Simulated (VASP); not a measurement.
Given:

```xyz
3
Lattice="0.0000 3.2085 3.2085 3.2085 0.0000 3.2085 3.2085 3.2085 0.0000" Properties=species:S:1:pos:R:3 pbc="T T T"
Mg     1.6042     1.6042     1.6042
Mg     4.8127     4.8127     4.8127
Ge     3.2085     6.4170     3.2085
```

Method: vdW-DF2, VASP's PBE PAW potentials (set 64) (plane waves; VASP). Numerical set-up: 520 eV cut-off, 6×6×6 Γ-centred mesh, Gaussian smearing of 0.050 eV, potentials Mg Ge_d.

Give the stress tensor in GPa (positive for a compressed cell).

```
1.52  0.00  0.00
0.00  1.52  0.00
0.00  0.00  1.52
```
The pressure is its mean diagonal, 1.52 GPa.

The compound is Mg2Ge in the antifluorite structure. This cell is one point of a volume scan, at 0.97 of the reference volume.
